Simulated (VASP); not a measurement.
Data:

```
AlC62
1.0
    7.14656     0.00000     0.00000
    0.00000     7.14656     0.00000
    0.00000     0.00000     7.14656
C Al
62 1
Direct
  0.50000   0.00000   0.00000
  0.63153   0.13162   0.12435
  0.75153   0.25386   0.00198
  0.87811   0.36848   0.12218
  0.74381   0.00500   0.24822
  0.87752   0.12158   0.37286
  0.00000   0.00000   0.00000
  0.12500   0.12500   0.12500
  0.25000   0.25000   0.00000
  0.38024   0.36811   0.12846
  0.50438   0.49405   0.00219
  0.62513   0.62472   0.13139
  0.75000   0.75000   0.00000
  0.87500   0.87500   0.12500
  0.25000   0.00000   0.25000
  0.37154   0.12331   0.37646
  0.50382   0.24394   0.25261
  0.75068   0.49493   0.24438
  0.87143   0.62012   0.38097
  0.50252   0.99632   0.50097
  0.62579   0.11901   0.62976
  0.74867   0.24502   0.49567
  0.87487   0.37797   0.63180
  0.75000   0.00000   0.75000
  0.87500   0.12500   0.87500
  0.00000   0.50000   0.00000
  0.12500   0.62500   0.12500
  0.25000   0.75000   0.00000
  0.37500   0.87500   0.12500
  0.00000   0.25000   0.25000
  0.12500   0.37500   0.37500
  0.24423   0.50654   0.24571
  0.36914   0.62177   0.37710
  0.50066   0.75276   0.25649
  0.62500   0.87500   0.37500
  0.00000   0.00000   0.50000
  0.12500   0.12500   0.62500
  0.24552   0.24473   0.49614
  0.37191   0.36846   0.62156
  0.62657   0.63078   0.62558
  0.74823   0.74318   0.50462
  0.87500   0.87500   0.62500
  0.25000   0.00000   0.75000
  0.37500   0.12500   0.87500
  0.50294   0.25632   0.75348
  0.62500   0.37500   0.87500
  0.75171   0.50309   0.74358
  0.87500   0.62500   0.87500
  0.00000   0.75000   0.25000
  0.12500   0.87500   0.37500
  0.00000   0.50000   0.50000
  0.12500   0.62500   0.62500
  0.25000   0.75000   0.50000
  0.37500   0.87500   0.62500
  0.00000   0.25000   0.75000
  0.12500   0.37500   0.87500
  0.25000   0.50000   0.75000
  0.37500   0.62500   0.87500
  0.50000   0.75000   0.75000
  0.62500   0.87500   0.87500
  0.00000   0.75000   0.75000
  0.12500   0.87500   0.87500
  0.50237   0.50364   0.49616
```

Method: PBE GGA, VASP's PBE PAW potentials (set 64) (plane waves; VASP 6.6.1). Run with PREC = Normal, LREAL = Auto, ISYM = 0, EDIFF = 1E-5, 400 eV cut-off, 1×1×1 Γ-centred mesh, Gaussian smearing of 0.050 eV, potentials C Al. Starting moments (MAGMOM): 63*0.0476. The cell's moment is fixed (NUPDOWN = 3), which holds the neutral defect in a high-spin state. This isn't its ground state: at the end the highest filled spin-up level (10.85 eV) lies above the lowest empty spin-down level (9.85 eV).

The supercell is sampled at Γ alone, which is coarse: total energies, pressure and levels can be off, energies of defects by several tenths of an eV.

**Question.** The ions are relaxed. Which structure does the run end with?

**Answer.** 
```
AlC62
1.0
    7.14656     0.00000     0.00000
    0.00000     7.14656     0.00000
    0.00000     0.00000     7.14656
C Al
62 1
Cartesian
  3.56550   0.00022   0.00485
  4.43739   0.91738   0.92624
  5.33882   1.80404   0.02644
  6.23053   2.70335   0.92365
  5.34149   0.01825   1.80540
  6.23604   0.90911   2.70237
  7.13643   0.00680   0.01142
  0.87204   0.90044   0.90639
  1.76342   1.78278   7.14478
  2.65163   2.67608   0.89124
  3.56924   3.57279   0.00649
  4.46557   4.48472   0.89493
  5.36147   5.37927   0.00048
  6.24208   6.27221   0.90770
  1.76106   7.13620   1.78938
  2.63996   0.87332   2.68086
  3.47016   1.73972   1.76487
  5.41886   3.67261   1.76036
  6.27400   4.50290   2.68300
  3.56576   7.14425   3.57819
  4.46134   0.88316   4.48837
  5.42975   1.72433   3.67834
  6.26791   2.68217   4.49441
  5.36242   7.14138   5.38526
  6.23944   0.90416   6.27957
  7.14389   3.57807   0.00383
  0.87595   4.47889   0.88403
  1.78733   5.35563   7.13739
  2.66428   6.26520   0.88529
  7.12694   1.80034   1.80431
  0.87745   2.68223   2.69037
  1.75852   3.57785   1.77589
  2.59745   4.53636   2.59156
  3.56508   5.37772   1.78262
  4.46121   6.26424   2.69252
  0.00003   7.14354   3.58479
  0.87261   0.87702   4.48184
  1.75222   1.75767   3.58787
  2.60791   2.58801   4.51049
  4.55634   4.52102   4.50552
  5.38734   5.38787   3.58975
  6.26610   6.27050   4.48150
  1.78508   7.13438   5.36272
  2.66484   0.88100   6.26976
  3.56115   1.77600   5.37615
  4.45729   2.68789   6.26578
  5.37509   3.58411   5.37982
  6.26316   4.47756   6.27195
  0.00793   5.38339   1.78939
  0.88018   6.26359   2.68684
  0.00177   3.57855   3.58065
  0.89969   4.46007   4.46629
  1.79101   5.35127   3.56778
  2.68606   6.24216   4.46485
  0.00453   1.78198   5.38685
  0.88257   2.68276   6.26718
  1.79638   3.55662   5.34718
  2.68848   4.45570   6.24436
  3.59035   5.34256   5.34425
  4.46072   6.26004   6.26581
  0.00857   5.35980   5.36438
  0.89103   6.25271   6.25882
  4.01245   3.13135   3.13610
``` The cell ends with 3.00 μB, on the first 30 sites 0.03 0.00 0.01 0.00 0.01 0.00 0.01 0.00 0.02 0.02 0.00 0.02 0.03 0.00 0.02 0.01 0.15 0.19 0.01 0.01 0.02 0.27 0.01 0.03 0.00 0.03 0.03 0.00 0.03 0.01 μB.

**Question.** How much energy does the relaxation gain?

**Answer.** The energy (σ→0) changes by -141.7 meV/atom, in 18 ionic steps. This counts from the start printed above, where Al sits near a carbon site and the atoms around the defect are shifted off their lattice sites.

The cell is a supercell with a defect, built from C (diamond): Al_C-vac_C.
